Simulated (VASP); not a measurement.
Calculation: PBEsol GGA with spin-orbit coupling, VASP's PBE PAW potentials (set 64) (plane waves; VASP 6.6.1).

The input files of a VASP run:

POSCAR:
```
Ir
1
    2.7208950232    -0.0000000000     0.0000000000
   -1.3604475116     2.3563637795     0.0000000000
    0.0000000000    -0.0000000000     4.4139500840
Ir
2
Direct
  0.3333330000   0.6666670000   0.2500000000
  0.6666670000   0.3333330000   0.7500000000
```

INCAR:
```
SYSTEM = Ir
PREC = Accurate; ENCUT = 400; LREAL = .FALSE.
LASPH = .TRUE.
EDIFF = 1E-6; NELM = 100; ALGO = Normal
LMAXMIX = 6
ISMEAR = 0; SIGMA = 0.05
GGA = PS; GGA_COMPAT = .FALSE.
MAGMOM = 6*0; LSORBIT = .TRUE.
LWAVE = .FALSE.; LCHARG = .FALSE.
```

File KPOINTS_OPT:
```
k-points along high-symmetry lines
5
Line-mode
Reciprocal
  0.000000   0.000000   0.000000 ! GAMMA
  0.500000   0.000000   0.000000 ! M

  0.500000   0.000000   0.000000 ! M
  0.333333   0.333333   0.000000 ! K

  0.333333   0.333333   0.000000 ! K
  0.000000   0.000000   0.000000 ! GAMMA

  0.000000   0.000000   0.000000 ! GAMMA
  0.000000   0.000000   0.500000 ! A

  0.000000   0.000000   0.500000 ! A
  0.500000   0.000000   0.500000 ! L

  0.500000   0.000000   0.500000 ! L
  0.333333   0.333333   0.500000 ! H

  0.333333   0.333333   0.500000 ! H
  0.000000   0.000000   0.500000 ! A

  0.500000   0.000000   0.500000 ! L
  0.500000   0.000000   0.000000 ! M

  0.333333   0.333333   0.500000 ! H
  0.333333   0.333333   0.000000 ! K
```

**KPOINTS**
```
Automatic mesh
0
Gamma
14 14 8
0 0 0
```

POTCAR, in this order: Ir (PBE.64 set). Program: vasp_ncl.

The run wrote:

OUTCAR:
```
 ion  position               nearest neighbor table
   1  0.333  0.667  0.250-   2 2.71   2 2.71   2 2.71   2 2.71   2 2.71   2 2.71
   2  0.667  0.333  0.750-   1 2.71   1 2.71   1 2.71   1 2.71   1 2.71   1 2.71
  LATTYP: Found a hexagonal cell.
 ALAT       =     2.7208950232
 C/A-ratio  =     1.6222419632
 Subroutine PRICEL returns:
 Original cell was already a primitive cell.
 Subroutine GETGRP returns: Found 24 space group operations
The static configuration has the point symmetry D_3d.
 The point group associated with its full space group is D_6h.
The dynamic configuration has the point symmetry D_3d.
The overall configuration has the point symmetry D_3d.
 Subroutine INISYM returns: Found 24 space group operations
 Subroutine IBZKPT returns following result:
 Found    120 irreducible k-points:

 Following reciprocal coordinates:
            Coordinates               Weight
  0.000000  0.000000  0.000000      1.000000
  0.071429  0.000000  0.000000      6.000000
  0.142857  0.000000  0.000000      6.000000
  0.214286  0.000000  0.000000      6.000000
  0.285714  0.000000  0.000000      6.000000
  0.357143  0.000000  0.000000      6.000000
...
```

**OSZICAR**
```
       N       E                     dE             d eps       ncg     rms          rms(c)
DAV:   1     0.154489050618E+03    0.15449E+03   -0.69451E+03  6240   0.113E+03
DAV:   2    -0.141637614086E+02   -0.16865E+03   -0.15878E+03  6390   0.382E+02
DAV:   3    -0.212874712354E+02   -0.71237E+01   -0.67258E+01  7270   0.853E+01
DAV:   4    -0.214509937964E+02   -0.16352E+00   -0.16173E+00  6962   0.119E+01
DAV:   5    -0.214548168028E+02   -0.38230E-02   -0.38146E-02  7040   0.174E+00    0.256E+01
DAV:   6    -0.204577509747E+02    0.99707E+00   -0.15636E+00  6688   0.172E+01    0.121E+01
DAV:   7    -0.202668886200E+02    0.19086E+00   -0.50593E-01  7210   0.918E+00    0.501E+00
DAV:   8    -0.202592503169E+02    0.76383E-02   -0.84952E-03  6752   0.106E+00    0.149E+00
DAV:   9    -0.202530292683E+02    0.62210E-02   -0.14251E-02  6466   0.177E+00    0.471E-01
DAV:  10    -0.202528782673E+02    0.15100E-03   -0.26389E-04  6570   0.246E-01    0.287E-02
DAV:  11    -0.202528825803E+02   -0.43130E-05   -0.34226E-06  7602   0.228E-02    0.149E-02
DAV:  12    -0.202528841987E+02   -0.16184E-05   -0.27175E-06  6406   0.184E-02    0.314E-03
DAV:  13    -0.202528841465E+02    0.52262E-07   -0.14641E-07  3318   0.518E-03
   1 F= -.20252884E+02 E0= -.20250855E+02  d E =-.405900E-02  mag=     0.0000     0.0000     0.0000
       N       E                     dE             ncg
```

OUTCAR:
```
------------------------ aborting loop because EDIFF is reached ----------------------------------------
  FORCE on cell =-STRESS in cart. coord.  units (eV):
  Direction    XX          YY          ZZ          XY          YZ          ZX
  --------------------------------------------------------------------------------------
  Total        0.1455434      0.1455434      0.2584934      0.0000000      0.0000000      0.0000000
  in kB        8.2398949      8.2398918     14.6345195      0.0000000      0.0000000      0.0000000
  external PRESSURE =      10.3714354 kB  Pullay stress =       0.0000000 kB
  volume of cell :       28.30
      direct lattice vectors                 reciprocal lattice vectors
     2.720895023  0.000000000  0.000000000     0.367526123  0.212191345  0.000000000
    -1.360447512  2.356363780  0.000000000     0.000000000  0.424382690  0.000000000
     0.000000000  0.000000000  4.413950084     0.000000000  0.000000000  0.226554442
 POSITION                                       TOTAL-FORCE (eV/Angst)
 -----------------------------------------------------------------------------------
     -0.00000      1.57091      1.10349         0.000000     -0.000000      0.000000
      1.36045      0.78545      3.31046        -0.000000      0.000000     -0.000000
 -----------------------------------------------------------------------------------
    total drift:                                0.000000     -0.000000     -0.000000
  FREE ENERGIE OF THE ION-ELECTRON SYSTEM (eV)
  ---------------------------------------------------
  free  energy   TOTEN  =       -20.2528841465 eV

  energy  without entropy=      -20.2488251418  energy(sigma->0) =      -20.25085464

 Ion:    1  E_soc:     -0.7738850

 Ion:    2  E_soc:     -0.7738850
```
(Selected blocks of OUTCAR.)

File OUTCAR:
```
 val. band max:       10.4051889989   @ k =   0.3571   0.0000   0.1250

 cond. band min:      10.4228361656   @ k =   0.2857   0.2143   0.3750


 Fermi energy:        10.4076157168

 k-point     1 :       0.0000    0.0000    0.0000
  band No.  band energies     occupation
      1      -0.9418      1.00000
      2      -0.9418      1.00000
      3       2.1076      1.00000
      4       2.1076      1.00000
      5       5.9892      1.00000
      6       5.9892      1.00000
      7       6.1662      1.00000
      8       6.1662      1.00000
      9       6.5308      1.00000
     10       6.5308      1.00000
     11       6.9552      1.00000
     12       6.9552      1.00000
     13       7.6440      1.00000
     14       7.6440      1.00000
     15       7.9556      1.00000
     16       7.9556      1.00000
     17       8.3958      1.00000
     18       8.3958      1.00000
     19       9.3846      1.00000
     20       9.3846      1.00000
     21      10.3226      0.99192
     22      10.3226      0.99192
     23      11.0203      0.00000
     24      11.0203      0.00000
     25      17.4693      0.00000
     26      17.4693      0.00000

 k-point     2 :       0.0714    0.0000    0.0000
  band No.  band energies     occupation
      1      -0.7426      1.00000
      2      -0.7426      1.00000
      3       2.2844      1.00000
      4       2.2844      1.00000
      5       5.8231      1.00000
      6       5.8231      1.00000
      7       6.3196      1.00000
      8       6.3196      1.00000
      9       6.5282      1.00000
     10       6.5282      1.00000
     11       7.0356      1.00000
     12       7.0356      1.00000
     13       7.6754      1.00000
     14       7.6754      1.00000
     15       7.8414      1.00000
     16       7.8414      1.00000
     17       8.1329      1.00000
     18       8.1329      1.00000
     19       8.5876      1.00000
     20       8.5876      1.00000
     21      10.6967      0.00000
     22      10.6967      0.00000
...
```

The structure was generated: Ir was put into the hcp type (P6_3/mmc), which need not be its known phase. It was relaxed first.
